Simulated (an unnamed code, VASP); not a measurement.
# InS in two plane-wave programs, part 2 of 2

Aim: how closely do two programs agree when they are given the same cell, functional and k mesh? The cell is taken from a series of runs on this material, whose earlier steps may have relaxed, scaled, displaced or heated it; both programs get it as it stands. Other levels of theory on this material are compared in a session of their own.

VASP 6.6.1 and the unnamed code.

So far: The starting structure; the unnamed code: single point, PBE, spin-orbit coupling.

### Step 3. VASP: single point, PBE, spin-orbit coupling

Level of this step: PBE, spin-orbit coupling; plane waves and PAW (In_d, S) (VASP).

The same cell, functional and mesh now go to VASP, with its own data sets.

Lines of VASP's logs that name or quote its potential files are left out.

Contents of INCAR:

```
SYSTEM = InS
PREC = Accurate
ENCUT = 400
EDIFF = 1E-06
NELM = 200
ISMEAR = 0
SIGMA = 0.01
LREAL = .FALSE.
ALGO = Normal
GGA = PE
LNONCOLLINEAR = .TRUE.
MAGMOM = 0 0 0 0 0 0 0 0 0 0 0 0 0 0 0 0 0 0 0 0 0 0 0 0
NBANDS = 94
GGA_COMPAT = .FALSE.
LASPH = .TRUE.
LSORBIT = .TRUE.
LORBIT = 11
LWAVE = .FALSE.
LCHARG = .FALSE.
ISIF = 2
LDIPOL = .TRUE.
IDIPOL = 3
DIPOL = 0.5 0.5 0.5
LVHAR = .TRUE.
EFERMI = MIDGAP
NELMDL = -8
KPAR = 2
```

Contents of POSCAR:

```
InS
1.0
    3.8785690487      0.0000000000      0.0000000000
   -1.9392845244      3.3589393265      0.0000000000
    0.0000000000      0.0000000000     49.8000000000
In S
4 4
Direct
    0.3333333333      0.6666666667      0.4467354628
    0.3333333333      0.6666666667      0.3905499830
    0.6666666666      0.3333333334      0.6094500170
    0.6666666666      0.3333333334      0.5532645372
    0.6666666666      0.3333333334      0.4705027570
    0.6666666666      0.3333333334      0.3666339548
    0.3333333333      0.6666666667      0.6333660452
    0.3333333333      0.6666666667      0.5294972430
```

Contents of KPOINTS:

```
Automatic mesh
0
Gamma
6 6 1
0 0 0
```

Potentials, in the order of the species: In_d and S (PBE family, release 64).

On the command line:

```sh
$ mpirun -np 2 vasp_ncl
```

Numbers of over 12 decimals in the logs are rounded to 6 here.

Log:

```text
[banner, memory and clock lines left out]
running    2 mpi-ranks, on    1 nodes
 distrk:  each k-point on    1 cores,    2 groups
 distr:  one band on    1 cores,    1 groups

 POSCAR found type information on POSCAR InS
 POSCAR found :  2 types and       8 ions
 LDA part: xc-table for (Slater+PW92), standard interpolation
 POSCAR, INCAR and KPOINTS ok, starting setup
 FFT: planning ... GRIDC
 FFT: planning ... GRID_SOFT
 FFT: planning ... GRID
 WAVECAR not read
 entering main loop
       N       E                     dE             d eps       ncg     rms          rms(c)
DAV:   1     0.640912090368E+03    0.64091E+03   -0.27787E+04  1612   0.112E+03
DAV:   2     0.548473279486E+02   -0.58606E+03   -0.57455E+03  1556   0.317E+02
DAV:   3    -0.291923658560E+02   -0.84040E+02   -0.83088E+02  1680   0.158E+02
DAV:   4    -0.325099822781E+02   -0.33176E+01   -0.33032E+01  1576   0.344E+01
DAV:   5    -0.326412603304E+02   -0.13128E+00   -0.13122E+00  1800   0.684E+00
DAV:   6    -0.326484617145E+02   -0.72014E-02   -0.72012E-02  2024   0.135E+00
DAV:   7    -0.326485905840E+02   -0.12887E-03   -0.12887E-03  2072   0.188E-01
DAV:   8    -0.326485956116E+02   -0.50276E-05   -0.50273E-05  2024   0.380E-02    0.131E+01
DAV:   9    -0.310142096823E+02    0.16344E+01   -0.30504E+00  1802   0.240E+01    0.962E+00
DAV:  10    -0.310592834311E+02   -0.45074E-01   -0.19897E+00  1952   0.775E+00    0.236E+00
DAV:  11    -0.310260228318E+02    0.33261E-01   -0.22485E-01  1850   0.486E+00    0.218E+00
DAV:  12    -0.310278315171E+02   -0.18087E-02   -0.39981E-02  1680   0.998E-01    0.120E+00
DAV:  13    -0.310287342939E+02   -0.90278E-03   -0.69367E-03  1744   0.913E-01    0.398E-01
DAV:  14    -0.310286279574E+02    0.10634E-03   -0.15402E-03  1992   0.358E-01    0.211E-01
[...]
DAV:  20    -0.310289792849E+02   -0.44870E-04   -0.24607E-06  1224   0.115E-02    0.611E-03
DAV:  21    -0.310290048292E+02   -0.25544E-04   -0.56649E-07  1040   0.704E-03    0.327E-03
DAV:  22    -0.310290518419E+02   -0.47013E-04   -0.20651E-06  1064   0.561E-03    0.361E-03
DAV:  23    -0.310290683940E+02   -0.16552E-04   -0.45992E-07  1008   0.380E-03    0.471E-03
DAV:  24    -0.310290748046E+02   -0.64106E-05   -0.10219E-07   920   0.228E-03    0.379E-03
DAV:  25    -0.310290800380E+02   -0.52334E-05   -0.79144E-08   928   0.189E-03    0.317E-03
DAV:  26    -0.310290879200E+02   -0.78820E-05   -0.18715E-07   936   0.226E-03    0.599E-04
DAV:  27    -0.310290889126E+02   -0.99254E-06   -0.30307E-08   904   0.170E-03
   1 F= -.31029089E+02 E0= -.31029089E+02  d E =0.000000E+00  mag=    -0.0000    -0.0000     0.0000
```

From OUTCAR (step 3):

```text
ion  position               nearest neighbor table
   1  0.333  0.667  0.447-   5 2.53   5 2.53   5 2.53   2 2.80
   2  0.333  0.667  0.391-   6 2.54   6 2.54   6 2.54   1 2.80
   3  0.667  0.333  0.609-   7 2.54   7 2.54   7 2.54   4 2.80
   4  0.667  0.333  0.553-   8 2.53   8 2.53   8 2.53   3 2.80
   5  0.667  0.333  0.471-   1 2.53   1 2.53   1 2.53
   6  0.667  0.333  0.367-   2 2.54   2 2.54   2 2.54
   7  0.333  0.667  0.633-   3 2.54   3 2.54   3 2.54
   8  0.333  0.667  0.529-   4 2.53   4 2.53   4 2.53

  LATTYP: Found a hexagonal cell.
 ALAT       =     3.8785690487
 C/A-ratio  =    12.8397868840

 Subroutine GETGRP returns: Found 12 space group operations
 (whereof 12 operations were pure point group operations)

The static configuration has the point symmetry D_3d.

 Found      7 irreducible k-points:

   k-points           NKPTS =      7   k-points in BZ     NKDIM =      7   number of bands    NBANDS=     94

   dimension x,y,z NGX =    28 NGY =   28 NGZ =  336
   dimension x,y,z NGXF=    56 NGYF=   56 NGZF=  672

   ENCUT  =  400.0 eV  29.40 Ry    5.42 a.u.   6.32  6.32 81.21*2*pi/ulx,y,z

   NELECT =      76.0000    total number of electrons

 k-points in reciprocal lattice and weights: Automatic mesh
   0.00000000  0.00000000  0.00000000       0.028
   0.16666667  0.00000000  0.00000000       0.167
   0.33333333 -0.00000000  0.00000000       0.167
   0.50000000  0.00000000  0.00000000       0.083
   0.16666667  0.16666667  0.00000000       0.167
   0.33333333  0.16666667  0.00000000       0.333
   0.33333333  0.33333333  0.00000000       0.056

 dipolmoment           0.000000      0.000000     -0.000000 electrons x Angstroem

 average (electrostatic) potential at core
       1-103.4174       2-103.3952       3-103.3952       4-103.4174       5 -93.6418
       6 -93.5938       7 -93.5938       8 -93.6418

 E-fermi :  -2.0771

 k-point     1 :       0.0000    0.0000    0.0000
  band No.  band energies     occupation
    ...
     72      -3.6562      1.00000
     73      -3.4425      1.00000
     74      -3.4425      1.00000
     75      -2.7919      1.00000
     76      -2.7919      1.00000
     77      -1.3623      0.00000
     78      -1.3623      0.00000
     79      -0.8152      0.00000
     80      -0.8152      0.00000
     81       0.1820      0.00000
    ...

 k-point     2 :       0.1667    0.0000    0.0000
  band No.  band energies     occupation
    ...
     72      -3.9351      1.00000
     73      -3.1891      1.00000
     74      -3.1891      1.00000
     75      -2.7963      1.00000
     76      -2.7963      1.00000
     77      -0.4271      0.00000
     78      -0.4271      0.00000
     79      -0.2021      0.00000
     80      -0.2021      0.00000
     81       0.8083      0.00000
    ...

 k-point     3 :       0.3333   -0.0000    0.0000
  band No.  band energies     occupation
    ...
     72      -4.3698      1.00000
     73      -3.3639      1.00000
     74      -3.3639      1.00000
     75      -3.2713      1.00000
     76      -3.2713      1.00000
     77      -0.4326      0.00000
     78      -0.4326      0.00000
     79      -0.1939      0.00000
     80      -0.1939      0.00000
     81      -0.1179      0.00000
    ...

  Total        1.9136607      1.9136607      1.6604543     -0.0000000     -0.0000000      0.0000000
  in kB        4.7257690      4.7257690      4.1004780     -0.0000000     -0.0000000      0.0000000
  external PRESSURE =       4.5173387 kB  Pullay stress =       0.0000000 kB

  energy-cutoff  :      400.00
  volume of cell :      648.79
      direct lattice vectors                 reciprocal lattice vectors
     3.878569049  0.000000000  0.000000000     0.257827046  0.148856514  0.000000000
    -1.939284524  3.358939326  0.000000000     0.000000000  0.297713029  0.000000000
     0.000000000  0.000000000 49.800000000     0.000000000  0.000000000  0.020080321

 POSITION                                       TOTAL-FORCE (eV/Angst)
 -----------------------------------------------------------------------------------
     -0.00000      2.23929     22.24743         0.000000     -0.000000     -0.015704
     -0.00000      2.23929     19.44939         0.000000      0.000000     -0.060377
      1.93928      1.11965     30.35061         0.000000     -0.000000      0.060377
      1.93928      1.11965     27.55257        -0.000000     -0.000000      0.015704
      1.93928      1.11965     23.43104        -0.000000      0.000000     -0.016309
      1.93928      1.11965     18.25837         0.000000     -0.000000     -0.072005
     -0.00000      2.23929     31.54163        -0.000000      0.000000      0.072005
     -0.00000      2.23929     26.36896        -0.000000     -0.000000      0.016309
 -----------------------------------------------------------------------------------
    total drift:                                0.000001     -0.000001      0.000000

  FREE ENERGIE OF THE ION-ELECTRON SYSTEM (eV)
  ---------------------------------------------------
  free  energy   TOTEN  =       -31.0290889126 eV

  energy  without entropy=      -31.0290889126  energy(sigma->0) =      -31.02908891

 vacuum level on the upper side and lower side of the slab         3.345         3.345

 Spin-Orbit-Coupling matrix elements
 Ion:    1  E_soc:     -0.0678768
 Ion:    2  E_soc:     -0.0677647
 Ion:    3  E_soc:     -0.0677647
 Ion:    4  E_soc:     -0.0678768
 Ion:    5  E_soc:     -0.0023022
 Ion:    6  E_soc:     -0.0023049
 Ion:    7  E_soc:     -0.0023049
 Ion:    8  E_soc:     -0.0023022

 total charge
# of ion       s       p       d       tot
------------------------------------------
    1        0.840   0.676   9.897  11.412
    2        0.839   0.674   9.896  11.409
    3        0.839   0.674   9.896  11.409
    4        0.840   0.676   9.897  11.412
    5        1.353   2.350   0.000   3.703
    6        1.351   2.349   0.000   3.700
    7        1.351   2.349   0.000   3.700
    8        1.353   2.350   0.000   3.703
--------------------------------------------------
tot          8.766  12.097  39.586  60.449

 magnetization (x)
# of ion       s       p       d       tot
------------------------------------------
    1        0.000  -0.000  -0.000  -0.000
    2        0.000   0.000   0.000   0.000
    3        0.000   0.000   0.000   0.000
    4        0.000  -0.000   0.000  -0.000
    5        0.000   0.000   0.000   0.000
    6       -0.000   0.000   0.000  -0.000
    7       -0.000   0.000   0.000  -0.000
    8        0.000   0.000   0.000   0.000
--------------------------------------------------
tot         -0.000  -0.000  -0.000  -0.000

 magnetization (y)
# of ion       s       p       d       tot
------------------------------------------
    1       -0.000   0.000   0.000   0.000
    2        0.000   0.000  -0.000   0.000
    3        0.000   0.000  -0.000   0.000
    4       -0.000   0.000   0.000   0.000
    5        0.000   0.000   0.000   0.000
    6        0.000   0.000   0.000   0.000
    7        0.000   0.000   0.000   0.000
    8        0.000   0.000   0.000   0.000
--------------------------------------------------
tot         -0.000   0.000   0.000   0.000

 magnetization (z)
# of ion       s       p       d       tot
------------------------------------------
    1        0.000   0.000   0.000   0.000
    2        0.000   0.000   0.000   0.000
    3        0.000   0.000   0.000   0.000
    4        0.000   0.000   0.000   0.000
    5        0.000   0.000   0.000   0.000
    6        0.000   0.000   0.000   0.000
    7        0.000   0.000   0.000   0.000
    8        0.000   0.000   0.000   0.000
--------------------------------------------------
tot          0.000   0.000   0.000   0.000

[... 3 further parts left out ...]
```

### Step 4. Side by side

Known differences besides the potentials themselves: spin-orbit coupling enters by fully relativistic files in the unnamed code and inside the spheres in VASP; fixed occupations in the unnamed code, narrow Gaussian smearing in VASP; the unnamed code cuts the interaction across the vacuum, VASP repeats the sheet with a dipole correction (LDIPOL); the cutoff is 420 eV in the unnamed code and 400 eV in VASP. Total energies have different zeros and are not compared.

Compared:

```csv
quantity,unnamed code,VASP,difference
gap on the k mesh (eV),1.419,1.430,-0.010
```

Forces (eV/Å; atoms numbered as in POSCAR):

```csv
atom,"unnamed code x, y, z","VASP x, y, z"
In1,"0.000, 0.000, -0.012","0.000, 0.000, -0.016"
In2,"0.000, 0.000, -0.064","0.000, 0.000, -0.060"
In3,"0.000, 0.000, 0.064","0.000, 0.000, 0.060"
In4,"0.000, 0.000, 0.012","0.000, 0.000, 0.016"
S5,"0.000, 0.000, -0.022","0.000, 0.000, -0.016"
S6,"0.000, 0.000, -0.066","0.000, 0.000, -0.072"
S7,"0.000, 0.000, 0.066","0.000, 0.000, 0.072"
S8,"0.000, 0.000, 0.022","0.000, 0.000, 0.016"
```

The forces differ by 2.8 meV/Å r.m.s., which is 9.9 % of the r.m.s. force of 0.028 eV/Å (both taken over all components). A gap on the mesh is an upper bound, since the band edges may lie between its points. Where the cell holds vacuum, a pressure given here is an average over it and none of the material.

### Step 5. Outcome

```json
{
 "difference in gap on the k mesh (single point, PBE, spin-orbit coupling)": "-0.010 eV"
}
```

**Reading.** The difference in gap on the k mesh is -0.010 eV (single point, PBE, spin-orbit coupling), within the 0.08 eV picked in this series as the mark of a large difference. 4 further pairs of this series are not shown here. Such differences can come from data sets, numerical settings and the points named under the comparisons, not from the functional's error against experiment.

[Lines on the potential files, build, host, timing and source positions are cut from VASP's logs without a mark.]

[Logs are printed without paths, hosts, clocks, repeated set-up lines and the standing remarks that a program may print on its own settings, such as how far it seeks lower states.]

[Hosts, paths, dates, database ids (printed as entryN), source tags and the programs' standing remarks are cut or masked in the printed files.]

[VASP runs that did not converge can be left out without a line of their own.]
